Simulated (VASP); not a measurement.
Level of theory: SCAN meta-GGA, VASP's PBE PAW potentials (set 64) (plane waves; VASP).

VASP ran on this input.

### POSCAR
```
Gd
1
    1.8150000000    -3.1436720000     0.0000000000
    1.8150000000     3.1436720000     0.0000000000
    0.0000000000     0.0000000000     5.7800000000
Gd
2
Direct
  0.3333330000   0.6666670000   0.2500000000
  0.6666670000   0.3333330000   0.7500000000
```

**KPOINTS**
```
K-points
0
gamma
  10 10 6
0 0 0
```

**INCAR**
```
ALGO=Normal
EDIFF=1E-6
EDIFFG=-0.01
ENCUT=520
IBRION=2
ISIF=3
ISMEAR=1
LASPH=.TRUE.
LCHARG=.FALSE.
LMAXMIX=6
LMIXTAU=.TRUE.
LREAL=.FALSE.
LWAVE=.FALSE.
METAGGA=SCAN
NELM=100
NSW=60
PREC=Accurate
SIGMA=0.1
SYSTEM=Gd
```

POTCAR, in this order: Gd_3 (PBE.64 set). Program: vasp_std.

The resulting files:

File OSZICAR:
```
...
DAV:   7    -0.906242297969E+02    0.15129E+01   -0.60811E-01  1656   0.785E+00    0.190E+00
DAV:   8    -0.916161064366E+02   -0.99188E+00   -0.62724E-01  1596   0.633E+00    0.318E+00
DAV:   9    -0.917468437581E+02   -0.13074E+00   -0.12137E-01  1556   0.493E+00    0.107E+00
DAV:  10    -0.917532846267E+02   -0.64409E-02   -0.38532E-02  1566   0.296E+00    0.974E-01
DAV:  11    -0.917816475275E+02   -0.28363E-01   -0.90610E-03  1746   0.114E+00    0.670E-01
DAV:  12    -0.917685775714E+02    0.13070E-01   -0.16550E-02  1516   0.197E+00    0.646E-01
DAV:  13    -0.917803790871E+02   -0.11802E-01   -0.30040E-03  1611   0.761E-01    0.187E-01
DAV:  14    -0.917647160906E+02    0.15663E-01   -0.92019E-02  1466   0.407E+00    0.432E-01
DAV:  15    -0.917651123022E+02   -0.39621E-03   -0.58859E-04  1941   0.235E-01    0.519E-01
DAV:  16    -0.917646115273E+02    0.50077E-03   -0.24859E-04  1536   0.222E-01    0.484E-01
DAV:  17    -0.917645324492E+02    0.79078E-04   -0.29199E-05  1916   0.659E-02    0.487E-01
DAV:  18    -0.917660644477E+02   -0.15320E-02   -0.14684E-03  1486   0.541E-01    0.339E-01
DAV:  19    -0.917658227428E+02    0.24170E-03   -0.27885E-04  1657   0.215E-01    0.274E-01
DAV:  20    -0.917659156199E+02   -0.92877E-04   -0.47360E-05  1676   0.770E-02    0.298E-01
DAV:  21    -0.917658784041E+02    0.37216E-04   -0.37347E-05  1526   0.819E-02    0.281E-01
DAV:  22    -0.917654587809E+02    0.41962E-03   -0.10429E-03  1466   0.421E-01    0.161E-01
DAV:  23    -0.917654461842E+02    0.12597E-04   -0.76437E-04  1466   0.382E-01    0.900E-02
DAV:  24    -0.917654508758E+02   -0.46916E-05   -0.95669E-05  1792   0.116E-01    0.594E-02
DAV:  25    -0.917654509589E+02   -0.83154E-07   -0.51563E-06  2079   0.138E-02
   1 F= -.91765451E+02 E0= -.91766125E+02  d E =-.917655E+02
       N       E                     dE             d eps       ncg     rms          rms(c)
DAV:   1    -0.919156136850E+02   -0.15016E+00   -0.30686E+00  1456   0.141E+01    0.212E+00
DAV:   2    -0.918179546940E+02    0.97659E-01   -0.25102E-01  1471   0.480E+00    0.964E-01
DAV:   3    -0.917790064148E+02    0.38948E-01   -0.11929E-01  1466   0.339E+00    0.261E-01
DAV:   4    -0.917797320123E+02   -0.72560E-03   -0.32947E-02  1456   0.250E+00    0.200E-01
DAV:   5    -0.917892342470E+02   -0.95022E-02   -0.47814E-02  1456   0.306E+00    0.230E-01
DAV:   6    -0.917810086186E+02    0.82256E-02   -0.50386E-02  1456   0.300E+00    0.940E-02
DAV:   7    -0.917798182285E+02    0.11904E-02   -0.81420E-03  1456   0.125E+00    0.278E-02
DAV:   8    -0.917796406154E+02    0.17761E-03   -0.61761E-04  1566   0.345E-01    0.225E-02
DAV:   9    -0.917796420643E+02   -0.14489E-05   -0.17782E-05  2384   0.208E-02    0.287E-02
DAV:  10    -0.917797158420E+02   -0.73778E-04   -0.49440E-04  1456   0.311E-01    0.278E-02
DAV:  11    -0.917796143208E+02    0.10152E-03   -0.75838E-04  1456   0.388E-01    0.191E-02
DAV:  12    -0.917795964984E+02    0.17822E-04   -0.60636E-05  1456   0.102E-01    0.182E-02
DAV:  13    -0.917795983547E+02   -0.18562E-05   -0.27479E-06  1526   0.261E-02    0.181E-02
DAV:  14    -0.917795986716E+02   -0.31696E-06   -0.45552E-06  1461   0.322E-02
   2 F= -.91779599E+02 E0= -.91780570E+02  d E =-.141477E-01
       N       E                     dE             d eps       ncg     rms          rms(c)
DAV:   1    -0.917800668130E+02   -0.46846E-03   -0.98271E-03  1456   0.802E-01    0.125E-01
DAV:   2    -0.917798438904E+02    0.22292E-03   -0.78745E-04  1476   0.262E-01    0.561E-02
DAV:   3    -0.917797878560E+02    0.56034E-04   -0.34222E-04  1461   0.186E-01    0.170E-02
DAV:   4    -0.917797641381E+02    0.23718E-04   -0.98454E-05  1471   0.133E-01    0.107E-02
DAV:   5    -0.917797511341E+02    0.13004E-04   -0.11017E-04  1456   0.144E-01    0.157E-02
DAV:   6    -0.917797264272E+02    0.24707E-04   -0.62367E-05  1456   0.999E-02    0.393E-03
DAV:   7    -0.917797075598E+02    0.18867E-04   -0.62363E-06  1586   0.342E-02    0.201E-03
DAV:   8    -0.917797091491E+02   -0.15893E-05   -0.42648E-06  1456   0.296E-02    0.175E-03
DAV:   9    -0.917797107736E+02   -0.16245E-05   -0.38694E-06  1456   0.270E-02    0.172E-03
DAV:  10    -0.917797086859E+02    0.20878E-05   -0.79735E-07   733   0.124E-02    0.986E-04
DAV:  11    -0.917797091071E+02   -0.42127E-06   -0.34530E-07   728   0.802E-03
   3 F= -.91779709E+02 E0= -.91780686E+02  d E =-.142581E-01
       N       E                     dE             d eps       ncg     rms          rms(c)
DAV:   1    -0.917823231263E+02   -0.26144E-02   -0.10524E-01  1456   0.244E+00    0.231E-01
DAV:   2    -0.917808551838E+02    0.14679E-02   -0.27157E-03  1741   0.464E-01    0.140E-01
DAV:   3    -0.917807892738E+02    0.65910E-04   -0.64191E-04  1526   0.283E-01    0.687E-02
DAV:   4    -0.917807113534E+02    0.77920E-04   -0.67258E-04  1601   0.323E-01    0.373E-02
DAV:   5    -0.917807303837E+02   -0.19030E-04   -0.66295E-04  1456   0.355E-01    0.189E-02
DAV:   6    -0.917808201001E+02   -0.89716E-04   -0.10450E-03  1456   0.421E-01    0.190E-02
DAV:   7    -0.917806701094E+02    0.14999E-03   -0.28216E-04  1456   0.210E-01    0.675E-03
DAV:   8    -0.917806819409E+02   -0.11832E-04   -0.14793E-04  1456   0.172E-01    0.413E-03
DAV:   9    -0.917806893202E+02   -0.73793E-05   -0.76865E-05  1456   0.120E-01    0.654E-03
DAV:  10    -0.917806883752E+02    0.94503E-06   -0.75672E-07  1408   0.883E-03
   4 F= -.91780688E+02 E0= -.91781579E+02  d E =-.979268E-03
       N       E                     dE             d eps       ncg     rms          rms(c)
DAV:   1    -0.917810577645E+02   -0.36844E-03   -0.13079E-02  1456   0.860E-01    0.762E-02
DAV:   2    -0.917809060907E+02    0.15167E-03   -0.38410E-04  1696   0.200E-01    0.481E-02
DAV:   3    -0.917809103786E+02   -0.42879E-05   -0.14089E-04  1501   0.136E-01    0.290E-02
DAV:   4    -0.917809330067E+02   -0.22628E-04   -0.34589E-04  1456   0.242E-01    0.150E-02
DAV:   5    -0.917808929464E+02    0.40060E-04   -0.27238E-04  1456   0.224E-01    0.989E-03
DAV:   6    -0.917809207866E+02   -0.27840E-04   -0.21781E-04  1456   0.207E-01    0.826E-03
DAV:   7    -0.917808851309E+02    0.35656E-04   -0.25983E-04  1456   0.226E-01    0.715E-03
DAV:   8    -0.917808847706E+02    0.36035E-06   -0.14640E-05  1546   0.435E-02    0.367E-03
DAV:   9    -0.917808903374E+02   -0.55668E-05   -0.30081E-06  1696   0.233E-02    0.489E-03
DAV:  10    -0.917808876261E+02    0.27113E-05   -0.41384E-07   823   0.885E-03    0.698E-03
DAV:  11    -0.917808852645E+02    0.23616E-05   -0.14496E-05  1456   0.544E-02    0.155E-03
DAV:  12    -0.917808864470E+02   -0.11826E-05   -0.88025E-08   728   0.372E-03    0.352E-04
DAV:  13    -0.917808864637E+02   -0.16656E-07   -0.14688E-08   728   0.907E-04
   5 F= -.91780886E+02 E0= -.91781722E+02  d E =-.117736E-02
       N       E                     dE             d eps       ncg     rms          rms(c)
DAV:   1    -0.917818737811E+02   -0.98733E-03   -0.52312E-02  1456   0.172E+00    0.156E-01
DAV:   2    -0.917811856849E+02    0.68810E-03   -0.13383E-03  1751   0.326E-01    0.103E-01
DAV:   3    -0.917811665261E+02    0.19159E-04   -0.31059E-04  1526   0.197E-01    0.536E-02
DAV:   4    -0.917811192415E+02    0.47285E-04   -0.32944E-04  1611   0.226E-01    0.270E-02
DAV:   5    -0.917811420371E+02   -0.22796E-04   -0.40016E-04  1456   0.276E-01    0.123E-02
DAV:   6    -0.917811681509E+02   -0.26114E-04   -0.57077E-04  1456   0.310E-01    0.143E-02
DAV:   7    -0.917810961660E+02    0.71985E-04   -0.12206E-04  1456   0.135E-01    0.457E-03
DAV:   8    -0.917811055336E+02   -0.93676E-05   -0.71984E-05  1456   0.120E-01    0.299E-03
DAV:   9    -0.917811105080E+02   -0.49744E-05   -0.36905E-05  1456   0.833E-02    0.462E-03
DAV:  10    -0.917811085864E+02    0.19216E-05   -0.10212E-05  1576   0.446E-02    0.164E-03
DAV:  11    -0.917811061443E+02    0.24421E-05   -0.74715E-06  1456   0.374E-02    0.951E-04
DAV:  12    -0.917811059445E+02    0.19979E-06   -0.46999E-08   773   0.171E-03
   6 F= -.91781106E+02 E0= -.91781815E+02  d E =-.139684E-02
```

File OUTCAR:
```
------------------------ aborting loop because EDIFF is reached ----------------------------------------
  FORCE on cell =-STRESS in cart. coord.  units (eV):
  Direction    XX          YY          ZZ          XY          YZ          ZX
  --------------------------------------------------------------------------------------
  Total       -0.0003247     -0.0003247     -0.0120719      0.0000000      0.0000000      0.0000000
  in kB       -0.0081852     -0.0081852     -0.3042827      0.0000000      0.0000000      0.0000000
  external PRESSURE =      -0.1068843 kB  Pullay stress =       0.0000000 kB
  volume of cell :       63.56
      direct lattice vectors                 reciprocal lattice vectors
     1.808815782 -3.132960622  0.000000000     0.276423948 -0.159593452 -0.000000000
     1.808815782  3.132960622 -0.000000000     0.276423948  0.159593452  0.000000000
    -0.000000000 -0.000000000  5.608303385     0.000000000  0.000000000  0.178307044
 POSITION                                       TOTAL-FORCE (eV/Angst)
 -----------------------------------------------------------------------------------
      1.80882      1.04432      1.40208        -0.000000      0.000000     -0.000000
      1.80882     -1.04432      4.20623         0.000000     -0.000000      0.000000
 -----------------------------------------------------------------------------------
    total drift:                                0.000000      0.000116     -0.000010
  FREE ENERGIE OF THE ION-ELECTRON SYSTEM (eV)
  ---------------------------------------------------
  free  energy   TOTEN  =       -91.7811059445 eV

  energy  without entropy=      -91.7832333068  energy(sigma->0) =      -91.78181507

 reached required accuracy - stopping structural energy minimisation
```
(Selected blocks of OUTCAR.)

File CONTCAR:
```
Gd
   1.00000000000000
     1.8088157816377286   -3.1329606218736257    0.0000000000000000
     1.8088157816377286    3.1329606218736257   -0.0000000000000000
    -0.0000000000000000   -0.0000000000000000    5.6083033852124169
  Gd
     2
Direct
     0.3333330000000032    0.6666669999999968    0.2500000000000000
     0.6666669999999968    0.3333330000000032    0.7500000000000000
```

The 4f electrons are frozen in the core of the lanthanide potential, so 4f levels and their magnetism are missing. The valence electrons were run without spin polarisation too, whereas real Gd is a ferromagnetic metal at low temperature. Energy and stress use the plane-wave basis of the starting cell.

The compound is Gd in the hcp structure. This run relaxes it. Symmetry was kept, so distortions that lower it aren't found.
